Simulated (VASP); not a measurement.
The cell holds one TiC (rock salt) (100) slab, with vacuum along c, ions free to move until forces fall under 0.03 eV/Å, no reconstruction beyond this cell, dipole correction on.

Consider the following.

```
TiC
1.0
    3.06476     0.00000     0.00000
    0.00000     3.06476     0.00000
    0.00000     0.00000    32.35154
Ti C
8 8
Cartesian
  3.06476   1.53238   8.66045
  1.53238   0.00000  10.77521
  3.06476   1.53238  12.92951
  1.53238   3.06476  15.09360
  3.06476   1.53238  17.25794
  1.53238   3.06476  19.42203
  3.06476   1.53238  21.57633
  1.53238   3.06476  23.69109
  0.00000   1.53238  10.73841
  1.53238   0.00000   8.54152
  0.00000   1.53238  15.09069
  1.53238   3.06476  12.90832
  0.00000   1.53238  19.44322
  1.53238   3.06476  17.26085
  3.06476   1.53238  23.81002
  1.53238   3.06476  21.61313
```

Calculation: PBE GGA, VASP's PBE PAW potentials (set 64) (plane waves; VASP 6.6.1). Numerical set-up: 450 eV cut-off, 9×9×1 Γ-centred mesh, first-order Methfessel-Paxton smearing of 0.10 eV, potentials Ti_sv C.

Slab and bulk use different k-meshes, so the surface energy is good to a few per cent at best.

Predict its surface energy, work function, band gap (on the k-mesh).

The surface energy is 1.61 J/m² and the work function is 4.49 eV. The band gap (on the k-mesh) comes out as none (metal, semimetal or under 0.01 eV).

The cell is a thin slab with vacuum, built from TiC (rock salt): (100) face.
